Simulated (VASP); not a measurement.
OSZICAR of a VASP run on ZnS (space group P6_3mc; a long-period polytype with ten Zn–S layers and 20 atoms in the cell, not plain wurtzite):

OSZICAR:
```
       N       E                     dE             d eps       ncg     rms          rms(c)
DAV:   1     0.605272894076E+03    0.60527E+03   -0.42733E+04   864   0.644E+02
DAV:   2     0.341200512008E+01   -0.60186E+03   -0.57782E+03   968   0.193E+02
DAV:   3    -0.361542318317E+02   -0.39566E+02   -0.39123E+02   952   0.480E+01
DAV:   4    -0.367939143516E+02   -0.63968E+00   -0.63806E+00   968   0.650E+00
DAV:   5    -0.368055839318E+02   -0.11670E-01   -0.11662E-01   976   0.727E-01    0.674E+01
DAV:   6    -0.295050679711E+01    0.33855E+02   -0.12773E+02   872   0.889E+01    0.340E+01
DAV:   7    -0.556435486564E+01   -0.26138E+01   -0.41248E+01   928   0.169E+01    0.202E+01
DAV:   8    -0.476274308265E+01    0.80161E+00   -0.35144E+00   896   0.782E+00    0.215E+00
DAV:   9    -0.477877226846E+01   -0.16029E-01   -0.36134E-01   968   0.143E+00    0.308E+00
DAV:  10    -0.477909455678E+01   -0.32229E-03   -0.86019E-03  1008   0.272E-01    0.385E+00
DAV:  11    -0.477814903914E+01    0.94552E-03   -0.28651E-03   944   0.129E-01    0.270E+00
DAV:  12    -0.477821783120E+01   -0.68792E-04   -0.28100E-03   932   0.124E-01    0.735E-01
DAV:  13    -0.477801687281E+01    0.20096E-03   -0.24028E-04   928   0.446E-02    0.585E-01
DAV:  14    -0.477791100023E+01    0.10587E-03   -0.11212E-04   920   0.217E-02    0.402E-01
DAV:  15    -0.477784909308E+01    0.61907E-04   -0.39029E-05   960   0.168E-02    0.310E-01
DAV:  16    -0.477777493200E+01    0.74161E-04   -0.16747E-04   904   0.285E-02    0.931E-02
DAV:  17    -0.477777164518E+01    0.32868E-05   -0.31531E-05   936   0.114E-02    0.293E-02
DAV:  18    -0.477777066203E+01    0.98316E-06   -0.41326E-07   520   0.244E-03
   1 F= -.47777707E+01 E0= -.47777706E+01  d E =-.113998E-06
```

Problem. Which electronic solver shows in the log?

Solution. It is blocked Davidson (ALGO = Normal, or the opening steps of other solvers). The INCAR had ALGO = Normal.

Problem. Can the final energy be trusted as converged?

Solution. Only as self-consistent, not as converged in the basis. The cutoff of 150 eV is far too low for Zn's 3d states, so the total energy is far off, however small the last change in the log. The loop stopped with EDIFF = 1E-6, NELM = 100 (LDA (Ceperley-Alder, Perdew-Zunger), plane waves, VASP's LDA PAW potentials (set 64)).

The structure comes from a computed database's ZnS entry; how it stands against other phases isn't given here. The cell was not relaxed at this level. The k-mesh is coarse (spacing up to 0.94 per Å, 2π included), so the numbers may not be converged in it. The run is one of a series of settings (ENCUT = 150, GGA removed, SIGMA = 0.2, KPOINTS 2×2×2 Γ-centred mesh, POTCAR Zn S (LDA.64 set) against the base run), some of them coarse on purpose.
